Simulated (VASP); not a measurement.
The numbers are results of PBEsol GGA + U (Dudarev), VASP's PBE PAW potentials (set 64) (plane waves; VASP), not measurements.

VASP ran on this input.

**KPOINTS**
```
Automatic mesh
0
Gamma
3 3 4
0 0 0
```

INCAR:
```
! general
SYSTEM  =Rb2MnF5
PREC    =Accurate
ENCUT   =400
LREAL   =F
LASPH   =T

! electronic loop
EDIFF   =1E-6
NELM    =100
ALGO    =Normal
LMAXMIX =4

! smearing
ISMEAR  =-1
SIGMA   =0.05

! functional
GGA     =PS

! spin
ISPIN   =2

! DFT+U
LDAU    =T
LDAUTYPE=2
LDAUL   =-1 2 -1
LDAUU   =0 1.0 0
LDAUJ   =0 0 0

! ions
ISIF    =2

! output
LWAVE   =F
LCHARG  =F
LORBIT  =11
```

### POSCAR
```
Rb2MnF5
1.0
  5.9854600000   0.0000000000   0.0000000000
  0.0000000000   5.9854600000   0.0000000000
  0.0000000000   0.0000000000   4.1637200000
Rb Mn F
2 1 5
Cart
  0.0000000000   2.9927300000   2.0818600000
  2.9927300000   0.0000000000   2.0818600000
  0.0000000000   0.0000000000   0.0000000000
  0.0000000000   0.0000000000   2.0818600000
  4.6655463608   4.6655463608   0.0000000000
  1.3199136392   1.3199136392   0.0000000000
  1.3199136392   4.6655463608   0.0000000000
  4.6655463608   1.3199136392   0.0000000000
```

POTCAR, in this order: Rb_sv Mn_pv F (PBE.64 set). Program: vasp_std. The INCAR's line for the spin-polarised start is left out here.

The resulting files:

File OUTCAR:
```
 ion  position               nearest neighbor table
   1  0.000  0.500  0.500-   5 2.98   6 2.98   7 2.98   8 2.98   5 2.98   6 2.98   7 2.98   8 2.98
                             4 2.99   4 2.99   3 3.65   3 3.65   3 3.65   3 3.65   2 4.23   2 4.23
   2  0.500  0.000  0.500-   5 2.98   6 2.98   7 2.98   8 2.98   5 2.98   6 2.98   7 2.98   8 2.98
                             4 2.99   4 2.99   3 3.65   3 3.65   3 3.65   3 3.65   1 4.23   1 4.23
   3  0.000  0.000  0.000-   5 1.87   6 1.87   7 1.87   8 1.87   4 2.08   4 2.08   1 3.65   1 3.65
                             2 3.65   2 3.65   1 3.65   1 3.65   2 3.65   2 3.65
   4  0.000  0.000  0.500-   3 2.08   3 2.08   1 2.99   2 2.99   1 2.99   2 2.99
   5  0.779  0.779  0.000-   3 1.87   2 2.98   1 2.98   1 2.98   2 2.98
   6  0.221  0.221  0.000-   3 1.87   2 2.98   1 2.98   1 2.98   2 2.98
   7  0.221  0.779  0.000-   3 1.87   2 2.98   1 2.98   1 2.98   2 2.98
   8  0.779  0.221  0.000-   3 1.87   2 2.98   1 2.98   1 2.98   2 2.98
  LATTYP: Found a simple tetragonal cell.
 ALAT       =     5.9854600000
 C/A-ratio  =     0.6956390987
 Subroutine PRICEL returns:
 Original cell was already a primitive cell.
 Subroutine GETGRP returns: Found 16 space group operations
The static configuration has the point symmetry D_4h.
The dynamic configuration has the point symmetry D_4h.
The overall configuration has the point symmetry D_4h.
 Subroutine INISYM returns: Found 16 space group operations
 Subroutine IBZKPT returns following result:
 Found      9 irreducible k-points:

 Following reciprocal coordinates:
            Coordinates               Weight
  0.000000  0.000000  0.000000      1.000000
  0.333333  0.000000  0.000000      4.000000
  0.333333  0.333333  0.000000      4.000000
  0.000000  0.000000  0.250000      2.000000
  0.333333  0.000000  0.250000      8.000000
  0.333333  0.333333  0.250000      8.000000
  0.000000  0.000000  0.500000      1.000000
  0.333333  0.000000  0.500000      4.000000
  0.333333  0.333333  0.500000      4.000000
   k-points           NKPTS =      9   k-points in BZ     NKDIM =      9   number of bands    NBANDS=     41
   number of dos      NEDOS =    301   number of ions     NIONS =      8
   total plane-waves  NPLWV =  44800
   dimension x,y,z NGX =    40 NGY =   40 NGZ =   28
   dimension x,y,z NGXF=    80 NGYF=   80 NGZF=   56
   ions per type =               2   1   5
   PREC   = accura    normal or accurate (medium, high low for compatibility)
   ISTART =      0    job   : 0-new  1-cont  2-samecut
   ICHARG =      2    charge: 1-file 2-atom 10-const
   ISPIN  =      2    spin polarized calculation?
   LNONCOLLINEAR =      F non collinear calculations
   LSORBIT =      F    spin-orbit coupling
   INIWAV =      1    electr: 0-lowe 1-rand  2-diag
   ENCUT  =  400.0 eV  29.40 Ry    5.42 a.u.   9.76  9.76  6.79*2*pi/ulx,y,z
   NELM   =    100;   NELMIN=  2; NELMDL= -5     # of ELM steps
   EDIFF  = 0.1E-05   stopping-criterion for ELM
   LREAL  =      F    real-space projection
   NLSPLINE    = F    spline interpolate recip. space projectors
   LMAXMIX     =    4 max onsite mixed and CHGCAR
   VOSKOWN=      0    Vosko Wilk Nusair interpolation
   EDIFFG = 0.1E-04   stopping-criterion for IOM
   NSW    =      0    number of steps for IOM
   NBLOCK =      1;   KBLOCK =      1    inner block; outer block
   IBRION =     -1    ionic relax: 0-MD 1-quasi-New 2-CG
   NFREE  =      0    steps in history (QN), initial steepest desc. (CG)
   ISIF   =      2    stress and relaxation
   ISYM   =      2    0-nonsym 1-usesym 2-fastsym
   TEIN   =    0.0    initial temperature
   TEBEG  =    0.0;   TEEND  =   0.0 temperature during run
   SMASS  =  -3.00    Nose mass-parameter (am)
   PSTRESS=    0.0 pullay stress
   NELECT =      66.0000    total number of electrons
   EFERMI =   0.00;   METHOD = LEGACY
   ISMEAR =    -1;   SIGMA  =   0.05  broadening in eV -4-tet -1-fermi 0-gaus
   IALGO  =     38    algorithm
   LDIAG  =      T    sub-space diagonalisation (order eigenvalues)
   IMIX   =      4    mixing-type and parameters
     AMIX     =   0.40;   BMIX     =  1.00
     AMIX_MAG =   1.60;   BMIX_MAG =  1.00
...
```

File OSZICAR:
```
       N       E                     dE             d eps       ncg     rms          rms(c)
DAV:   1     0.544941583551E+03    0.54494E+03   -0.31522E+04  1620   0.129E+03
DAV:   2    -0.231449580849E+01   -0.54726E+03   -0.52753E+03  1798   0.362E+02
DAV:   3    -0.470091202603E+02   -0.44695E+02   -0.44515E+02  1915   0.113E+02
DAV:   4    -0.483067353134E+02   -0.12976E+01   -0.12934E+01  2205   0.163E+01
DAV:   5    -0.483356627408E+02   -0.28927E-01   -0.28925E-01  1944   0.214E+00    0.257E+01
DAV:   6    -0.424420513439E+02    0.58936E+01   -0.32713E+01  1845   0.448E+01    0.198E+01
DAV:   7    -0.425372207046E+02   -0.95169E-01   -0.40677E+00  1617   0.200E+01    0.135E+01
DAV:   8    -0.425204815412E+02    0.16739E-01   -0.34041E-01  1800   0.318E+00    0.754E+00
DAV:   9    -0.424939461672E+02    0.26535E-01   -0.14078E-01  1763   0.360E+00    0.149E+00
DAV:  10    -0.424948953681E+02   -0.94920E-03   -0.32784E-02  1741   0.176E+00    0.309E-01
DAV:  11    -0.424986371821E+02   -0.37418E-02   -0.56096E-03  1639   0.458E-01    0.188E-01
DAV:  12    -0.425014767518E+02   -0.28396E-02   -0.15449E-03  1655   0.242E-01    0.908E-02
DAV:  13    -0.425028812883E+02   -0.14045E-02   -0.74709E-04  1509   0.138E-01    0.496E-02
DAV:  14    -0.425030852538E+02   -0.20397E-03   -0.88583E-05  1661   0.727E-02    0.252E-02
DAV:  15    -0.425031338372E+02   -0.48583E-04   -0.61409E-05  1547   0.525E-02    0.159E-02
DAV:  16    -0.425031345144E+02   -0.67719E-06   -0.60711E-06  1733   0.184E-02
   1 F= -.42503135E+02 E0= -.42502520E+02  d E =-.122935E-02  mag=     4.0000
```

OUTCAR:
```
------------------------ aborting loop because EDIFF is reached ----------------------------------------
  FORCE on cell =-STRESS in cart. coord.  units (eV):
  Direction    XX          YY          ZZ          XY          YZ          ZX
  --------------------------------------------------------------------------------------
  Total       -5.6982700     -5.6982700     -5.6690858      0.0000000     -0.0000000     -0.0000000
  in kB      -61.2036082    -61.2036082    -60.8901479      0.0000000     -0.0000000     -0.0000000
  external PRESSURE =     -61.0991215 kB  Pullay stress =       0.0000000 kB
  volume of cell :      149.17
      direct lattice vectors                 reciprocal lattice vectors
     5.985460000  0.000000000  0.000000000     0.167071537  0.000000000  0.000000000
     0.000000000  5.985460000  0.000000000     0.000000000  0.167071537  0.000000000
     0.000000000  0.000000000  4.163720000     0.000000000  0.000000000  0.240169848
 POSITION                                       TOTAL-FORCE (eV/Angst)
 -----------------------------------------------------------------------------------
      0.00000      2.99273      2.08186         0.000000     -0.000000     -0.000000
      2.99273      0.00000      2.08186         0.000000     -0.000000     -0.000000
      0.00000      0.00000      0.00000         0.000000     -0.000000     -0.000000
      0.00000      0.00000      2.08186         0.000000     -0.000000     -0.000000
      4.66555      4.66555      0.00000         0.020219      0.020219     -0.000000
      1.31991      1.31991      0.00000        -0.020219     -0.020219      0.000000
      1.31991      4.66555      0.00000        -0.020219      0.020219     -0.000000
      4.66555      1.31991      0.00000         0.020219     -0.020219      0.000000
 -----------------------------------------------------------------------------------
    total drift:                               -0.000000     -0.000000     -0.000000
  FREE ENERGIE OF THE ION-ELECTRON SYSTEM (eV)
  ---------------------------------------------------
  free  energy   TOTEN  =       -42.5031345144 eV

  energy  without entropy=      -42.5019051651  energy(sigma->0) =      -42.50251984

 total charge

# of ion       s       p       d       tot
------------------------------------------
    1        1.933   5.363   0.018   7.315
    2        1.933   5.363   0.018   7.315
    3        0.285   6.341   4.851  11.477
    4        1.768   4.376   0.000   6.145
    5        1.770   4.356   0.000   6.127
    6        1.770   4.356   0.000   6.127
    7        1.770   4.356   0.000   6.127
    8        1.770   4.356   0.000   6.127
--------------------------------------------------
tot         13.002  38.870   4.887  56.759

 magnetization (x)

# of ion       s       p       d       tot
------------------------------------------
    1        0.000   0.000   0.000   0.000
    2        0.000   0.000   0.000   0.000
    3        0.026   0.027   3.638   3.691
    4        0.009   0.095   0.000   0.104
    5        0.001   0.019   0.000   0.019
    6        0.001   0.019   0.000   0.019
    7        0.001   0.019   0.000   0.019
    8        0.001   0.019   0.000   0.019
--------------------------------------------------
tot          0.037   0.197   3.639   3.873
```
(Selected blocks of OUTCAR.)

File OUTCAR:
```
 val. band max:        0.7392943673   @ k =   0.3333   0.3333   0.5000

 cond. band min:       1.2377202884   @ k =   0.3333   0.3333   0.5000


 Fermi energy:         0.9666860148

 spin component 1

 k-point     1 :       0.0000    0.0000    0.0000
  band No.  band energies     occupation
      1     -50.3876      1.00000
      2     -50.3875      1.00000
      3     -49.8940      1.00000
      4     -25.3585      1.00000
      5     -25.2837      1.00000
      6     -22.8108      1.00000
      7     -22.3498      1.00000
      8     -22.3498      1.00000
      9     -22.3343      1.00000
     10     -22.3317      1.00000
     11      -9.5683      1.00000
     12      -9.5683      1.00000
     13      -9.4511      1.00000
     14      -9.4511      1.00000
     15      -9.3867      1.00000
     16      -9.2152      1.00000
     17      -5.9749      1.00000
     18      -5.8168      1.00000
     19      -5.7163      1.00000
     20      -5.2565      1.00000
     21      -4.7438      1.00000
     22      -4.7438      1.00000
     23      -4.6731      1.00000
     24      -4.6731      1.00000
     25      -3.5552      1.00000
     26      -3.5466      1.00000
     27      -3.5466      1.00000
     28      -3.3351      1.00000
     29      -3.2573      1.00000
     30      -3.2573      1.00000
     31      -2.9341      1.00000
     32      -1.8489      1.00000
     33      -1.7376      1.00000
     34      -1.7376      1.00000
     35      -1.3822      1.00000
     36       1.4302      0.00009
     37       3.6769      0.00000
     38       6.2872      0.00000
     39       6.7544      0.00000
     40       6.9405      0.00000
     41       7.9845      0.00000

 k-point     2 :       0.3333    0.0000    0.0000
  band No.  band energies     occupation
      1     -50.3875      1.00000
      2     -50.3875      1.00000
      3     -49.8939      1.00000
      4     -25.3375      1.00000
      5     -25.2996      1.00000
...
```

At this cut-off the stress carries a Pulay error, which pulls relaxed volumes low. The run has a spin-polarised start. Other spin orders were not tried in this run.

The structure comes from a computed database's Rb2MnF5 entry (P4/mmm); how it stands against other phases isn't given here. The cell was not relaxed at this level. The run is one of a series of settings (LDAU = .TRUE., LDAUJ = 0 0 0, LDAUL = -1 2 -1, LDAUTYPE = 2, LDAUU = 0 1.0 0 against the base run), some of them coarse on purpose.
